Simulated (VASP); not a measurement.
OSZICAR of a VASP run on InSe (relaxed from the beta-GaS structure, space group P6_3/mmc):

**OSZICAR**
```
...
RMM:   4    -0.132416749950E+02    0.71507E-01   -0.47757E-01  3102   0.183E+00    0.112E+00
RMM:   5    -0.133669510869E+02   -0.12528E+00   -0.12459E-01  3201   0.123E+00    0.325E-01
RMM:   6    -0.133816402071E+02   -0.14689E-01   -0.92142E-03  3147   0.454E-01    0.251E-01
RMM:   7    -0.134027822975E+02   -0.21142E-01   -0.49773E-03  2727   0.228E-01    0.647E-02
RMM:   8    -0.134116531218E+02   -0.88708E-02    0.33081E-04  3285   0.991E-02    0.251E-02
RMM:   9    -0.134120200237E+02   -0.36690E-03    0.45944E-04  2883   0.476E-02    0.117E-02
RMM:  10    -0.134137024692E+02   -0.16824E-02    0.62984E-04  2964   0.215E-02    0.427E-03
RMM:  11    -0.134137722359E+02   -0.69767E-04   -0.23260E-05  3472   0.889E-03    0.258E-03
RMM:  12    -0.134138720509E+02   -0.99815E-04    0.35752E-04  3058   0.393E-03    0.109E-03
RMM:  13    -0.134139077917E+02   -0.35741E-04    0.13056E-05  3344   0.235E-03    0.514E-04
RMM:  14    -0.134139081206E+02   -0.32899E-06    0.16201E-04  3551   0.130E-03    0.329E-04
RMM:  15    -0.134139074292E+02    0.69140E-06    0.63980E-05  3226   0.102E-03    0.284E-04
RMM:  16    -0.134139097096E+02   -0.22804E-05    0.61098E-05  3335   0.888E-04    0.152E-04
RMM:  17    -0.134139010490E+02    0.86606E-05    0.12347E-04  3275   0.866E-04    0.150E-04
RMM:  18    -0.134139041427E+02   -0.30937E-05    0.11452E-04  2579   0.783E-04    0.218E-05
RMM:  19    -0.134139037451E+02    0.39762E-06    0.97013E-05  2306   0.772E-04    0.249E-05
RMM:  20    -0.134139072225E+02   -0.34775E-05    0.87961E-05  2275   0.768E-04    0.256E-05
RMM:  21    -0.134139034679E+02    0.37546E-05    0.92524E-05  2282   0.767E-04    0.265E-05
RMM:  22    -0.134139068462E+02   -0.33783E-05    0.94661E-05  2266   0.765E-04    0.142E-05
RMM:  23    -0.134139060131E+02    0.83310E-06    0.66900E-05  2244   0.765E-04    0.105E-05
RMM:  24    -0.134139056654E+02    0.34770E-06    0.90570E-05  2229   0.764E-04    0.880E-06
 Linear response DOF=           4
 Linear response progress:
  Degree of freedom:   1/  4
       N       E                     dE             d eps       ncg     rms          rms(c)
RMM:   1    -0.231890229016E+00   -0.23189E+00   -0.95802E-02  8913   0.309E+00
RMM:   2    -0.233861586349E+00   -0.19714E-02   -0.18538E-02  9476   0.748E-01    0.967E-02
RMM:   3    -0.233946459205E+00   -0.84873E-04   -0.25699E-03 10819   0.244E-01    0.369E-02
RMM:   4    -0.233833987891E+00    0.11247E-03   -0.26272E-04 11058   0.810E-02    0.287E-02
RMM:   5    -0.233813394880E+00    0.20593E-04    0.21142E-05 11412   0.301E-02    0.699E-03
RMM:   6    -0.233799033856E+00    0.14361E-04    0.17552E-05 11838   0.126E-02    0.223E-03
RMM:   7    -0.233794681960E+00    0.43519E-05    0.11600E-05 11775   0.463E-03    0.115E-03
RMM:   8    -0.233790014247E+00    0.46677E-05    0.89050E-06 11573   0.227E-03    0.427E-04
RMM:   9    -0.233792669232E+00   -0.26550E-05    0.69499E-06 11977   0.121E-03    0.334E-04
RMM:  10    -0.233793673729E+00   -0.10045E-05    0.27661E-06 13367   0.704E-04    0.207E-04
RMM:  11    -0.233793201208E+00    0.47252E-06    0.19110E-06 13659   0.436E-04    0.116E-04
RMM:  12    -0.233793087361E+00    0.11385E-06    0.15039E-06 13863   0.298E-04    0.737E-05
RMM:  13    -0.233793232694E+00   -0.14533E-06    0.77470E-07 13855   0.228E-04    0.366E-05
RMM:  14    -0.233793252087E+00   -0.19393E-07    0.50950E-07 14176   0.185E-04    0.108E-05
RMM:  15    -0.233793240228E+00    0.11859E-07    0.43938E-07 14379   0.162E-04    0.873E-06
RMM:  16    -0.233793229871E+00    0.10357E-07    0.30346E-07 14596   0.149E-04    0.271E-06
RMM:  17    -0.233793227081E+00    0.27896E-08    0.26697E-07 14629   0.142E-04    0.143E-06
RMM:  18    -0.233793228580E+00   -0.14985E-08    0.29341E-07 14683   0.138E-04    0.506E-06
RMM:  19    -0.233793242332E+00   -0.13752E-07    0.20271E-07 14698   0.136E-04    0.840E-06
RMM:  20    -0.233793234574E+00    0.77584E-08    0.24273E-07 14729   0.135E-04    0.745E-06
RMM:  21    -0.233793237067E+00   -0.24927E-08    0.19485E-07 14756   0.134E-04    0.622E-06
RMM:  22    -0.233793233073E+00    0.39931E-08    0.22627E-07 14828   0.134E-04    0.636E-06
RMM:  23    -0.233793234648E+00   -0.15742E-08    0.20641E-07 14849   0.133E-04    0.585E-06
RMM:  24    -0.233793234607E+00    0.40941E-10    0.19626E-07 14908   0.133E-04    0.589E-06
 Linear response progress:
  Degree of freedom:   2/  4
       N       E                     dE             d eps       ncg     rms          rms(c)
RMM:   1    -0.250185773766E+00   -0.25019E+00   -0.92364E-02  2529   0.319E+00
RMM:   2    -0.251997059040E+00   -0.18113E-02   -0.23106E-02  2670   0.832E-01    0.138E-01
RMM:   3    -0.251977609608E+00    0.19449E-04   -0.36877E-03  3269   0.299E-01    0.593E-02
RMM:   4    -0.251734069378E+00    0.24354E-03   -0.38954E-04  3277   0.879E-02    0.423E-02
RMM:   5    -0.251593952964E+00    0.14012E-03   -0.19757E-04  3167   0.382E-02    0.169E-02
RMM:   6    -0.251554979205E+00    0.38974E-04   -0.13169E-04  3325   0.174E-02    0.596E-03
RMM:   7    -0.251560185278E+00   -0.52061E-05   -0.47521E-06  3154   0.674E-03    0.253E-03
RMM:   8    -0.251564330946E+00   -0.41457E-05   -0.17193E-05  3420   0.310E-03    0.198E-03
RMM:   9    -0.251562352755E+00    0.19782E-05    0.20289E-06  3484   0.123E-03    0.118E-03
RMM:  10    -0.251560643297E+00    0.17095E-05   -0.40317E-06  3127   0.864E-04    0.249E-04
RMM:  11    -0.251560717281E+00   -0.73984E-07   -0.19679E-06  3415   0.425E-04    0.184E-04
RMM:  12    -0.251560621488E+00    0.95794E-07    0.37528E-07  3339   0.244E-04    0.129E-04
RMM:  13    -0.251560573691E+00    0.47797E-07   -0.71613E-07  3069   0.179E-04    0.234E-04
RMM:  14    -0.251560470056E+00    0.10363E-06    0.52746E-07  3584   0.126E-04    0.187E-04
RMM:  15    -0.251560457473E+00    0.12583E-07    0.73986E-07  3564   0.103E-04    0.201E-04
RMM:  16    -0.251560560686E+00   -0.10321E-06    0.16363E-07  3443   0.966E-05    0.141E-04
RMM:  17    -0.251560610201E+00   -0.49515E-07    0.48611E-08  3638   0.921E-05    0.785E-05
RMM:  18    -0.251560618582E+00   -0.83816E-08    0.58368E-08  3776   0.872E-05    0.592E-05
 Linear response progress:
  Degree of freedom:   3/  4
       N       E                     dE             d eps       ncg     rms          rms(c)
RMM:   1    -0.827880586549E-01   -0.82788E-01    0.79548E-02 11828   0.109E+00
RMM:   2    -0.803569100836E-01    0.24311E-02   -0.23993E-03  9119   0.378E-01    0.114E-01
RMM:   3    -0.809581033627E-01   -0.60119E-03   -0.11303E-03 11352   0.144E-01    0.466E-02
RMM:   4    -0.811719502875E-01   -0.21385E-03   -0.12661E-04 11127   0.443E-02    0.162E-02
RMM:   5    -0.812554777977E-01   -0.83528E-04    0.57227E-06 11490   0.162E-02    0.659E-03
RMM:   6    -0.812397006815E-01    0.15777E-04   -0.67532E-06 11573   0.577E-03    0.199E-03
RMM:   7    -0.812425457845E-01   -0.28451E-05    0.47754E-07 11987   0.197E-03    0.975E-04
RMM:   8    -0.812447745712E-01   -0.22288E-05    0.72371E-07 11982   0.803E-04    0.479E-04
RMM:   9    -0.812455443071E-01   -0.76974E-06   -0.13744E-08 11731   0.362E-04    0.132E-04
RMM:  10    -0.812451466760E-01    0.39763E-06    0.19103E-07 12000   0.219E-04    0.731E-05
RMM:  11    -0.812451420688E-01    0.46071E-08    0.27867E-08 12463   0.158E-04    0.531E-05
 Linear response progress:
  Degree of freedom:   4/  4
       N       E                     dE             d eps       ncg     rms          rms(c)
RMM:   1    -0.109576601227E+00   -0.10958E+00    0.93967E-02  3412   0.108E+00
RMM:   2    -0.107709871803E+00    0.18667E-02   -0.25700E-03  2677   0.365E-01    0.127E-01
RMM:   3    -0.107774793964E+00   -0.64922E-04   -0.73957E-04  3136   0.155E-01    0.483E-02
RMM:   4    -0.107803104481E+00   -0.28311E-04   -0.19392E-04  3237   0.551E-02    0.212E-02
RMM:   5    -0.107803790232E+00   -0.68575E-06   -0.48480E-05  3382   0.226E-02    0.916E-03
RMM:   6    -0.107791139514E+00    0.12651E-04    0.24810E-05  3036   0.856E-03    0.721E-03
RMM:   7    -0.107792441790E+00   -0.13023E-05    0.41031E-07  3348   0.349E-03    0.384E-03
RMM:   8    -0.107796977095E+00   -0.45353E-05   -0.36189E-06  3279   0.275E-03    0.106E-03
RMM:   9    -0.107797284490E+00   -0.30740E-06   -0.54624E-06  3488   0.109E-03    0.494E-04
RMM:  10    -0.107797131364E+00    0.15313E-06   -0.22954E-06  3027   0.488E-04    0.187E-04
RMM:  11    -0.107797241635E+00   -0.11027E-06   -0.19569E-06  3588   0.259E-04    0.193E-04
RMM:  12    -0.107797341998E+00   -0.10036E-06   -0.25209E-06  3504   0.134E-04    0.157E-04
RMM:  13    -0.107797420216E+00   -0.78218E-07   -0.23812E-06  3170   0.113E-04    0.228E-05
RMM:  14    -0.107797433557E+00   -0.13341E-07   -0.24233E-06  3627   0.101E-04    0.203E-05
RMM:  15    -0.107797442352E+00   -0.87954E-08   -0.26145E-06  3587   0.935E-05    0.643E-06
RMM:  16    -0.107797424002E+00    0.18350E-07   -0.24326E-06  3677   0.911E-05    0.339E-06
RMM:  17    -0.107797436803E+00   -0.12801E-07   -0.25493E-06  3628   0.898E-05    0.139E-06
RMM:  18    -0.107797422589E+00    0.14214E-07   -0.24277E-06  3144   0.888E-05    0.437E-07
RMM:  19    -0.107797429228E+00   -0.66389E-08   -0.24887E-06  3003   0.885E-05    0.212E-07
RMM:  20    -0.107797423646E+00    0.55823E-08   -0.24519E-06  2990   0.883E-05    0.135E-07
RMM:  21    -0.107797430009E+00   -0.63627E-08   -0.25138E-06  2939   0.883E-05    0.113E-07
RMM:  22    -0.107797424695E+00    0.53137E-08   -0.24758E-06  2962   0.882E-05    0.620E-08
 Linear response finished
```

Question: Which electronic solver shows in the log?

Answer: The lines are labelled RMM. They belong to the linear-response part of the run, so they don't mean that ALGO was Fast or VeryFast. The INCAR had ALGO = Normal, which uses blocked Davidson for the ground state.

Question: Did the responses to the four ionic displacements converge, and are their energies total energies?

Answer: The run finished, and for each of the four degrees of freedom the last energy change is below EDIFF. The energies listed there belong to the linear response and aren't total energies of the crystal. The run used EDIFF = 1E-8, NELM = 100 (PBEsol GGA, plane waves, VASP's PBE PAW potentials (set 64)).  Without a dispersion term in the relaxation, distances and binding between the weakly bound layers, chains or molecules are unreliable, and so is what depends on them.

The structure was generated: InSe was put into the beta-GaS type (P6_3/mmc), a phase also known from measurement. It was relaxed first, which changed the volume by -16 %.
